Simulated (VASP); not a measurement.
Calculation: PBEsol GGA, VASP's PBE PAW potentials (set 64) (plane waves; VASP 6.6.1). Each cell was relaxed at this level.

Without a dispersion term in the relaxation, distances and binding between the weakly bound layers, chains or molecules are unreliable, and so is what depends on them.

### Question
Which of these has an unstable (imaginary) mode at Γ?
A. BeBr2, Ibam (72)
B. Sb, R-3m (166)
C. NaCl, Fm-3m (225)
D. BaTiO3, P4mm (99)

### Answer
D, BaTiO3, P4mm (99). Its optical Γ-point modes are 114i (×2), 169, 175 (×2), 288, 294 (×2), 332, 465 (×2), 527 cm⁻¹.
